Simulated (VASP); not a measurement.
All values below come from PBE GGA, VASP's PBE PAW potentials (set 64) (plane waves; VASP).

Input for VASP

POSCAR:
```
AgCu31
1
    7.2630069020    -0.0000000000     0.0000000000
   -0.0000000000     7.2630069020    -0.0000000000
    0.0000000000     0.0000000000     7.2630069020
Cu Ag
31 1
Direct
  0.5000000000   0.0000000000   0.0000000000
  0.7500000000   0.2500000000   0.0000000000
  0.7500000000   0.0000000000   0.2500000000
  0.0000000000   0.0000000000   0.0000000000
  0.2500000000   0.2500000000   0.0000000000
  0.5000000000   0.5000000000   0.0000000000
  0.7500000000   0.7500000000   0.0000000000
  0.2500000000   0.0000000000   0.2500000000
  0.5042020000   0.2565130000   0.2476870000
  0.7497010000   0.4955530000   0.2555750000
  0.5000000000   0.0000000000   0.5000000000
  0.7513240000   0.2436300000   0.5044960000
  0.7500000000   0.0000000000   0.7500000000
  0.0000000000   0.5000000000   0.0000000000
  0.2500000000   0.7500000000   0.0000000000
  0.0000000000   0.2500000000   0.2500000000
  0.2528240000   0.4936110000   0.2524890000
  0.4988780000   0.7555800000   0.2561660000
  0.0000000000   0.0000000000   0.5000000000
  0.2512090000   0.2476640000   0.4996570000
  0.7550290000   0.7477290000   0.5026420000
  0.2500000000   0.0000000000   0.7500000000
  0.5013510000   0.2560940000   0.7564470000
  0.7547130000   0.5058940000   0.7511660000
  0.0000000000   0.7500000000   0.2500000000
  0.0000000000   0.5000000000   0.5000000000
  0.2497960000   0.7475570000   0.4949790000
  0.0000000000   0.2500000000   0.7500000000
  0.2475970000   0.4945380000   0.7461230000
  0.5022810000   0.7457500000   0.7447620000
  0.0000000000   0.7500000000   0.7500000000
  0.4992130000   0.5031860000   0.5017950000
```

INCAR:
```
SYSTEM = AgCu31
PREC = Normal; ENCUT = 400; LREAL = Auto
LASPH = T; ISYM = 0
EDIFF = 1E-5; NELM = 100; NELMIN = 4
ALGO = Fast; LMAXMIX = 4
ISMEAR = 1; SIGMA = 0.1
GGA = PE
IBRION = 2; NSW = 60; ISIF = 2
EDIFFG = -0.03
LWAVE = F; LCHARG = F
```

### KPOINTS
```
Regular mesh
0
G
  3 3 3
```

POTCAR, in this order: Cu Ag (PBE.64 set). Program: vasp_std.

Output of the run:

File OSZICAR:
```
...
RMM:   9    -0.117418428797E+03   -0.22593E-02   -0.73661E-01  5996   0.477E+00    0.245E+00
RMM:  10    -0.117360578124E+03    0.57851E-01   -0.24883E-01  5990   0.265E+00    0.739E-01
RMM:  11    -0.117355889326E+03    0.46888E-02   -0.11780E-01  6089   0.125E+00    0.380E-01
RMM:  12    -0.117359373288E+03   -0.34840E-02   -0.45841E-02  6976   0.701E-01    0.343E-01
RMM:  13    -0.117359100341E+03    0.27295E-03   -0.64821E-03  6823   0.284E-01    0.223E-01
RMM:  14    -0.117358821273E+03    0.27907E-03   -0.17484E-03  6034   0.177E-01    0.746E-02
RMM:  15    -0.117358857181E+03   -0.35908E-04   -0.10260E-03  6386   0.109E-01    0.569E-02
RMM:  16    -0.117358837988E+03    0.19193E-04   -0.23551E-04  6395   0.652E-02    0.148E-02
RMM:  17    -0.117358846710E+03   -0.87221E-05   -0.85393E-05  5101   0.249E-02
   1 F= -.11735885E+03 E0= -.11735419E+03  d E =-.117359E+03
       N       E                     dE             d eps       ncg     rms          rms(c)
DAV:   1    -0.117400129594E+03   -0.41292E-01   -0.87603E+01  6384   0.222E+01    0.111E+00
RMM:   2    -0.117527248022E+03   -0.12712E+00   -0.13604E+00  5974   0.610E+00    0.126E+00
RMM:   3    -0.117589418928E+03   -0.62171E-01   -0.82184E-01  8021   0.315E+00    0.614E-01
RMM:   4    -0.117591644594E+03   -0.22257E-02   -0.71894E-02  8047   0.736E-01    0.512E-01
RMM:   5    -0.117588998871E+03    0.26457E-02   -0.43426E-03  6145   0.295E-01    0.358E-01
RMM:   6    -0.117587596892E+03    0.14020E-02   -0.72140E-03  6170   0.396E-01    0.199E-01
RMM:   7    -0.117587294426E+03    0.30247E-03   -0.36774E-03  6103   0.306E-01    0.853E-02
RMM:   8    -0.117587230370E+03    0.64055E-04   -0.11525E-03  7551   0.124E-01    0.387E-02
RMM:   9    -0.117587216205E+03    0.14166E-04   -0.13313E-04  4843   0.294E-02    0.292E-02
RMM:  10    -0.117587199400E+03    0.16804E-04   -0.30149E-05  3720   0.212E-02    0.195E-02
RMM:  11    -0.117587195465E+03    0.39357E-05   -0.22982E-05  3458   0.234E-02
   2 F= -.11758720E+03 E0= -.11758308E+03  d E =-.228349E+00
       N       E                     dE             d eps       ncg     rms          rms(c)
DAV:   1    -0.117491542307E+03    0.95657E-01   -0.77948E+01  6264   0.209E+01    0.951E-01
RMM:   2    -0.117602531757E+03   -0.11099E+00   -0.11851E+00  5980   0.570E+00    0.114E+00
RMM:   3    -0.117657321063E+03   -0.54789E-01   -0.71529E-01  8060   0.292E+00    0.556E-01
RMM:   4    -0.117659167111E+03   -0.18460E-02   -0.59412E-02  8152   0.649E-01    0.479E-01
RMM:   5    -0.117656765471E+03    0.24016E-02   -0.28949E-03  6189   0.239E-01    0.339E-01
RMM:   6    -0.117655408353E+03    0.13571E-02   -0.77348E-03  6959   0.366E-01    0.186E-01
RMM:   7    -0.117655099191E+03    0.30916E-03   -0.25811E-03  6076   0.256E-01    0.911E-02
RMM:   8    -0.117654976509E+03    0.12268E-03   -0.65890E-04  6794   0.105E-01    0.375E-02
RMM:   9    -0.117654959128E+03    0.17381E-04   -0.17546E-04  5606   0.366E-02    0.215E-02
RMM:  10    -0.117654955910E+03    0.32177E-05   -0.75874E-05  5263   0.302E-02
   3 F= -.11765496E+03 E0= -.11765247E+03  d E =-.296109E+00
       N       E                     dE             d eps       ncg     rms          rms(c)
DAV:   1    -0.117651271497E+03    0.36876E-02   -0.94752E+00  6216   0.695E+00    0.236E-01
RMM:   2    -0.117664393399E+03   -0.13122E-01   -0.13726E-01  5959   0.198E+00    0.207E-01
RMM:   3    -0.117672061735E+03   -0.76683E-02   -0.80299E-02  8196   0.884E-01    0.158E-01
RMM:   4    -0.117672384661E+03   -0.32293E-03   -0.69315E-03  8214   0.191E-01    0.141E-01
RMM:   5    -0.117672253320E+03    0.13134E-03   -0.26695E-04  6528   0.582E-02    0.120E-01
RMM:   6    -0.117671963572E+03    0.28975E-03   -0.75663E-04  7394   0.903E-02    0.399E-02
RMM:   7    -0.117671970802E+03   -0.72302E-05   -0.20599E-04  5945   0.677E-02    0.361E-02
RMM:   8    -0.117671957603E+03    0.13199E-04   -0.69113E-05  4684   0.402E-02    0.178E-02
RMM:   9    -0.117671952268E+03    0.53348E-05   -0.35260E-05  3742   0.184E-02
   4 F= -.11767195E+03 E0= -.11766952E+03  d E =-.169964E-01
       N       E                     dE             d eps       ncg     rms          rms(c)
DAV:   1    -0.117667874799E+03    0.40828E-02   -0.27164E+00  6208   0.371E+00    0.118E-01
RMM:   2    -0.117671530899E+03   -0.36561E-02   -0.37985E-02  5957   0.105E+00    0.844E-02
RMM:   3    -0.117673641454E+03   -0.21106E-02   -0.21431E-02  8058   0.459E-01    0.860E-02
RMM:   4    -0.117673752628E+03   -0.11117E-03   -0.21954E-03  7907   0.113E-01    0.734E-02
RMM:   5    -0.117673730437E+03    0.22192E-04   -0.87773E-05  4773   0.307E-02    0.672E-02
RMM:   6    -0.117673639526E+03    0.90911E-04   -0.18988E-04  6539   0.486E-02    0.241E-02
RMM:   7    -0.117673651283E+03   -0.11757E-04   -0.14527E-04  6592   0.441E-02    0.271E-02
RMM:   8    -0.117673640689E+03    0.10594E-04   -0.22853E-05  3835   0.229E-02    0.148E-02
RMM:   9    -0.117673635996E+03    0.46930E-05   -0.26565E-05  3593   0.161E-02
   5 F= -.11767364E+03 E0= -.11767122E+03  d E =-.186801E-01
       N       E                     dE             d eps       ncg     rms          rms(c)
DAV:   1    -0.117673601471E+03    0.39218E-04   -0.48432E-02  6188   0.497E-01    0.168E-02
RMM:   2    -0.117673665889E+03   -0.64418E-04   -0.68131E-04  5920   0.138E-01    0.122E-02
RMM:   3    -0.117673705030E+03   -0.39141E-04   -0.40414E-04  7480   0.645E-02    0.119E-02
RMM:   4    -0.117673706970E+03   -0.19400E-05   -0.41637E-05  3730   0.216E-02
   6 F= -.11767371E+03 E0= -.11767128E+03  d E =-.187511E-01
       N       E                     dE             d eps       ncg     rms          rms(c)
DAV:   1    -0.117674211774E+03   -0.50674E-03   -0.17586E+00  6290   0.310E+00    0.803E-02
RMM:   2    -0.117676112725E+03   -0.19010E-02   -0.19781E-02  5932   0.774E-01    0.589E-02
RMM:   3    -0.117677184327E+03   -0.10716E-02   -0.11275E-02  8050   0.352E-01    0.677E-02
RMM:   4    -0.117677182252E+03    0.20751E-05   -0.53432E-04  6610   0.681E-02    0.611E-02
RMM:   5    -0.117677161138E+03    0.21114E-04   -0.49234E-05  4921   0.336E-02    0.553E-02
RMM:   6    -0.117677094460E+03    0.66678E-04   -0.31070E-04  8333   0.516E-02    0.287E-02
RMM:   7    -0.117677084948E+03    0.95120E-05   -0.19799E-05  3444   0.198E-02
   7 F= -.11767708E+03 E0= -.11767448E+03  d E =-.337798E-02
       N       E                     dE             d eps       ncg     rms          rms(c)
DAV:   1    -0.117673327921E+03    0.37665E-02   -0.32878E+00  6285   0.424E+00    0.114E-01
RMM:   2    -0.117676918229E+03   -0.35903E-02   -0.37453E-02  5943   0.106E+00    0.911E-02
RMM:   3    -0.117678956096E+03   -0.20379E-02   -0.21663E-02  8154   0.488E-01    0.933E-02
RMM:   4    -0.117678939187E+03    0.16908E-04   -0.93483E-04  7280   0.880E-02    0.842E-02
RMM:   5    -0.117678895902E+03    0.43286E-04   -0.74949E-05  4695   0.402E-02    0.762E-02
RMM:   6    -0.117678757026E+03    0.13888E-03   -0.52012E-04  8385   0.685E-02    0.345E-02
RMM:   7    -0.117678748200E+03    0.88256E-05   -0.32001E-05  3876   0.269E-02
   8 F= -.11767875E+03 E0= -.11767589E+03  d E =-.504123E-02
       N       E                     dE             d eps       ncg     rms          rms(c)
DAV:   1    -0.117678431512E+03    0.32551E-03   -0.80358E-01  6320   0.210E+00    0.572E-02
RMM:   2    -0.117679319602E+03   -0.88809E-03   -0.91465E-03  5953   0.526E-01    0.399E-02
RMM:   3    -0.117679824752E+03   -0.50515E-03   -0.52515E-03  7980   0.241E-01    0.469E-02
RMM:   4    -0.117679825028E+03   -0.27634E-06   -0.29534E-04  6217   0.511E-02    0.409E-02
RMM:   5    -0.117679813768E+03    0.11260E-04   -0.21849E-05  3442   0.235E-02    0.351E-02
RMM:   6    -0.117679800027E+03    0.13741E-04   -0.18890E-04  6681   0.398E-02    0.308E-02
RMM:   7    -0.117679790417E+03    0.96104E-05   -0.12937E-05  3427   0.164E-02
   9 F= -.11767979E+03 E0= -.11767700E+03  d E =-.104222E-02
```

### OUTCAR
```
------------------------ aborting loop because EDIFF is reached ----------------------------------------
  FORCE on cell =-STRESS in cart. coord.  units (eV):
  Direction    XX          YY          ZZ          XY          YZ          ZX
  --------------------------------------------------------------------------------------
  Total        4.7541102      4.7559984      4.7539081     -0.0011021     -0.0010478      0.0060988
  in kB       19.8806445     19.8885402     19.8797993     -0.0046086     -0.0043816      0.0255040
  external PRESSURE =      19.8829947 kB  Pullay stress =       0.0000000 kB
  volume of cell :      383.13
      direct lattice vectors                 reciprocal lattice vectors
     7.263006902  0.000000000  0.000000000     0.137684022  0.000000000  0.000000000
     0.000000000  7.263006902  0.000000000     0.000000000  0.137684022  0.000000000
     0.000000000  0.000000000  7.263006902     0.000000000  0.000000000  0.137684022
 POSITION                                       TOTAL-FORCE (eV/Angst)
 -----------------------------------------------------------------------------------
      3.63517      7.25935      0.00317        -0.002374      0.014582     -0.000881
      5.45760      1.81075      0.00200        -0.011919     -0.001636      0.003813
      5.45610      7.26177      1.81292        -0.006164      0.001801      0.008560
      0.00391      7.26085      0.00260        -0.001062      0.002171      0.000883
      1.81257      1.81068      0.00259         0.016410     -0.004954      0.002509
      3.63567      3.63240      0.00328        -0.001433     -0.005288     -0.001110
      5.45521      5.45179      0.00402        -0.000032     -0.013301     -0.003226
      1.81457      7.26199      1.81148         0.006567      0.004705      0.014050
      3.63606      1.77536      1.77801         0.000104      0.000598      0.003894
      5.48985      3.63092      1.77994         0.005578     -0.004483      0.000834
      3.63544      7.26251      3.63557        -0.000548     -0.000487     -0.002571
      5.48902      1.77386      3.63702         0.009462     -0.003993     -0.006898
      5.45525      7.25917      5.45771        -0.004038      0.010472     -0.018516
      0.00514      3.62968      0.00369        -0.007698      0.006861      0.001084
      1.81499      5.45098      0.00389         0.002106     -0.008949     -0.003238
      0.00284      1.80715      1.81349         0.001381      0.014938      0.008264
      1.78221      3.62829      1.78096        -0.002429      0.004894      0.000743
      3.63466      5.48551      1.78312         0.004398     -0.006055     -0.005882
      0.00506      7.26085      3.63384        -0.006039      0.008088      0.002068
      1.78276      1.77477      3.63396        -0.006090     -0.000505      0.002727
      5.49217      5.48570      3.63391        -0.004689     -0.003455      0.001505
      1.81487      7.26176      5.45547         0.005844     -0.000089     -0.005781
      3.63571      1.77719      5.49351        -0.000312     -0.008517     -0.008850
      5.49343      3.63316      5.48958        -0.005086     -0.011350      0.003194
      0.00503      5.45166      1.81233        -0.006707     -0.013435      0.008503
      0.00355      3.62747      3.63331         0.001955      0.008795      0.002863
      1.78021      5.48419      3.63232         0.005241     -0.003540      0.008041
      0.00391      1.80595      5.45551        -0.002248      0.021273     -0.011726
      1.77908      3.63074      5.48898         0.004764     -0.005222     -0.003707
      3.63272      5.48415      5.48765         0.010963      0.001527      0.005847
      0.00531      5.45189      5.45518        -0.002878     -0.008244     -0.004447
      3.63761      3.62893      3.63664        -0.003028      0.002796     -0.002550
 -----------------------------------------------------------------------------------
    total drift:                               -0.017011      0.009081     -0.010156
  FREE ENERGIE OF THE ION-ELECTRON SYSTEM (eV)
  ---------------------------------------------------
  free  energy   TOTEN  =      -117.6797904170 eV

  energy  without entropy=     -117.6714180246  energy(sigma->0) =     -117.67699962

 reached required accuracy - stopping structural energy minimisation
```
(Selected blocks of OUTCAR.)

**CONTCAR**
```
AgCu31
   1.00000000000000
     7.2630069019999999    0.0000000000000000    0.0000000000000000
     0.0000000000000000    7.2630069019999999    0.0000000000000000
     0.0000000000000000    0.0000000000000000    7.2630069019999999
  Cu              Ag
    31     1
Direct
     0.5005044753955387    0.9994965575714418    0.0004363411026464
     0.7514242111521939    0.2493116726421297    0.0002749283243556
     0.7512178203562111    0.9998300275691335    0.2496103015405335
     0.0005387110798865    0.9997033849088739    0.0003577966746085
     0.2495618268712100    0.2493016978975277    0.0003569976390761
     0.5005731389646163    0.5001235088779649    0.0004509470279474
     0.7510957610970593    0.7506249711254394    0.0005536125810355
     0.2498376054270457    0.9998605585461516    0.2494118201402485
     0.5006272044517633    0.2444389113873623    0.2448035413585280
     0.7558648375326007    0.4999201162150264    0.2450690947298740
     0.5005423191542687    0.9999318613439031    0.5005592817283341
     0.7557498643514544    0.2442321093603860    0.5007589042610655
     0.7511007512252565    0.9994720415460847    0.7514391335565598
     0.0007082998956426    0.4997483122728651    0.0005075614936548
     0.2498945128282155    0.7505134878790797    0.0005360545824835
     0.0003907822487567    0.2488150761957902    0.2496880561489650
     0.2453812196030144    0.4995578546671269    0.2452103904654765
     0.5004351318657396    0.7552677399139831    0.2455071398094476
     0.0006962119513300    0.9997037115420644    0.5003214955024390
     0.2454580404098091    0.2443572732498345    0.5003387678044132
     0.7561843702481736    0.7552937663717424    0.5003320122572824
     0.2498785630636201    0.9998287170734131    0.7511305639616704
     0.5005787355740590    0.2446908503769412    0.7563688482977673
     0.7563581027281554    0.5002287255662573    0.7558269065630296
     0.0006919291349477    0.7506062304414218    0.2495288528453433
     0.0004892220622727    0.4994441207173866    0.5002485695189137
     0.2451062112009622    0.7550860169713818    0.5001127179556094
     0.0005380196869764    0.2486505463264106    0.7511368622215362
     0.2449510259534964    0.4998949214189135    0.7557454408651644
     0.5001676223292294    0.7550795467329032    0.7555623814550281
     0.0007305991598585    0.7506387248497397    0.7510915774982614
     0.5008408729966289    0.4996459584413200    0.5007071000887010
```

The cell is a supercell with a defect, built from Cu (fcc): Ag_Cu. The run is not spin-polarised, so no state with unpaired spins was tried.
